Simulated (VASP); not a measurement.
Input:

```xyz
5
Lattice="3.6321 0.0000 0.0000 -1.8161 3.1455 0.0000 0.0000 0.0000 6.4600" Properties=species:S:1:pos:R:3 pbc="T T T"
Zr     1.8161     1.0485     1.9111
Zr     0.0000     2.0970     4.5489
S      0.0000     0.0000     0.0000
N      0.0000     2.0970     2.3622
N      1.8161     1.0485     4.0978
```

All values below come from LDA (Ceperley-Alder, Perdew-Zunger), VASP's LDA PAW potentials (set 64) (plane waves; VASP). Run with 400 eV cut-off, 5×5×3 Γ-centred mesh, Gaussian smearing of 0.010 eV, potentials Zr_sv S N.

At this cut-off the stress carries a Pulay error, which pulls relaxed volumes low.

Problem. Which forces act on the atoms, in eV/Å?

Solution. 
| atom | Fx | Fy | Fz |
|---|---|---|---|
| Zr1 | 0.000 | 0.000 | 0.323 |
| Zr2 | 0.000 | 0.000 | -0.323 |
| S3 | 0.000 | 0.000 | 0.000 |
| N4 | 0.000 | 0.000 | 0.020 |
| N5 | 0.000 | 0.000 | -0.020 |

Problem. Give the stress tensor in GPa (positive for a compressed cell).

Solution. 
```
-11.36    0.00    0.00
  0.00  -11.36    0.00
  0.00    0.00  -11.09
```
The pressure is its mean diagonal, -11.27 GPa.

The structure comes from a computed database's Zr2SN2 entry (P-3m1); how it stands against other phases isn't given here. The cell was not relaxed at this level.
